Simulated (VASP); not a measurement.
Computed with PBE GGA, VASP's PBE PAW potentials (set 64) (plane waves; VASP).

The input files of a VASP run:

POSCAR:
```
SnSe2
3.84190
  1.0000000000   0.0000000000   0.0000000000
 -0.5000000000   0.8660254041   0.0000000000
  0.0000000000   0.0000000000   1.6881959447
Sn Se
1 2
direct
  0.0091070000   0.0188620000   0.0051780000
  0.6680540000   0.3212900000   0.7465050000
  0.3228390000   0.6598480000   0.2483170000
```

**INCAR**
```
# general
SYSTEM   =  SnSe2
PREC     =  Accurate
ENCUT    =  300
LREAL    =  .FALSE.   # projection in real space or not
LASPH    =  .TRUE.   # aspherical one-centre terms

# electronic loop
EDIFF    =  1E-6   # SCF stop (eV)
NELM     =  100
ALGO     =  Normal   # blocked Davidson
LMAXMIX  =  4   # l cut-off of mixed one-centre charges

# smearing
ISMEAR   =  -1   # Fermi-Dirac
SIGMA    =  0.01

# functional
GGA      =  PE   # PBE

# ions
ISIF     =  2   # forces and stress, cell fixed

# output
LWAVE    =  .FALSE.
LCHARG   =  .FALSE.
```

### KPOINTS
```
Automatic mesh
0
Gamma
7 7 4
0 0 0
```

POTCAR, in this order: Sn_d Se (PBE.64 set). Program: vasp_std.

What VASP printed:

OSZICAR:
```
       N       E                     dE             d eps       ncg     rms          rms(c)
DAV:   1     0.156725035910E+03    0.15673E+03   -0.93823E+03  3375   0.119E+03
DAV:   2     0.219354184066E+01   -0.15453E+03   -0.15214E+03  3883   0.301E+02
DAV:   3    -0.117393692511E+02   -0.13933E+02   -0.13630E+02  4216   0.978E+01
DAV:   4    -0.120668195440E+02   -0.32745E+00   -0.32720E+00  4298   0.165E+01
DAV:   5    -0.120741372643E+02   -0.73177E-02   -0.73164E-02  5125   0.225E+00    0.475E+00
DAV:   6    -0.118229168057E+02    0.25122E+00   -0.65659E-01  4924   0.835E+00    0.306E+00
DAV:   7    -0.118071608402E+02    0.15756E-01   -0.14944E-01  4193   0.256E+00    0.103E+00
DAV:   8    -0.118070151946E+02    0.14565E-03   -0.12534E-02  4179   0.103E+00    0.265E-01
DAV:   9    -0.118074667732E+02   -0.45158E-03   -0.15515E-03  4286   0.297E-01    0.789E-02
DAV:  10    -0.118074839725E+02   -0.17199E-04   -0.16263E-04  4398   0.904E-02    0.339E-02
DAV:  11    -0.118075131686E+02   -0.29196E-04   -0.50564E-05  3783   0.418E-02    0.965E-03
DAV:  12    -0.118075148112E+02   -0.16426E-05   -0.43070E-06  4410   0.154E-02    0.628E-03
DAV:  13    -0.118075161209E+02   -0.13097E-05   -0.21540E-06  2923   0.892E-03    0.196E-03
DAV:  14    -0.118075162325E+02   -0.11160E-06   -0.19947E-07  2125   0.296E-03
   1 F= -.11807516E+02 E0= -.11807516E+02  d E =-.652275E-12
```

**OUTCAR**
```
------------------------ aborting loop because EDIFF is reached ----------------------------------------
  FORCE on cell =-STRESS in cart. coord.  units (eV):
  Direction    XX          YY          ZZ          XY          YZ          ZX
  --------------------------------------------------------------------------------------
  Total        0.3189573      0.5885595     -0.3487431     -0.0320174      0.1421431      0.2542435
  in kB        6.1638418     11.3738967     -6.7394507     -0.6187361      2.7469115      4.9132493
  external PRESSURE =       3.5994292 kB  Pullay stress =       0.0000000 kB
  volume of cell :       82.91
      direct lattice vectors                 reciprocal lattice vectors
     3.841900000  0.000000000  0.000000000     0.260287878  0.150277277  0.000000000
    -1.920950000  3.327183000  0.000000000     0.000000000  0.300554553  0.000000000
     0.000000000  0.000000000  6.485880000     0.000000000  0.000000000  0.154181083
 POSITION                                       TOTAL-FORCE (eV/Angst)
 -----------------------------------------------------------------------------------
     -0.00124      0.06276      0.03358         0.020999     -0.419918     -0.720471
      1.94941      1.06899      4.84174        -0.101420      0.164391      0.534856
     -0.02722      2.19544      1.61055         0.080420      0.255527      0.185615
 -----------------------------------------------------------------------------------
    total drift:                                0.000103     -0.000171     -0.001312
  FREE ENERGIE OF THE ION-ELECTRON SYSTEM (eV)
  ---------------------------------------------------
  free  energy   TOTEN  =       -11.8075162325 eV

  energy  without entropy=      -11.8075162325  energy(sigma->0) =      -11.80751623
```
(Selected blocks of OUTCAR.)

At this cut-off the stress carries a Pulay error, which pulls relaxed volumes low.

The structure comes from a computed database's SnSe2 entry; how it stands against other phases isn't given here. The cell was not relaxed at this level, atoms are displaced from their ideal sites.
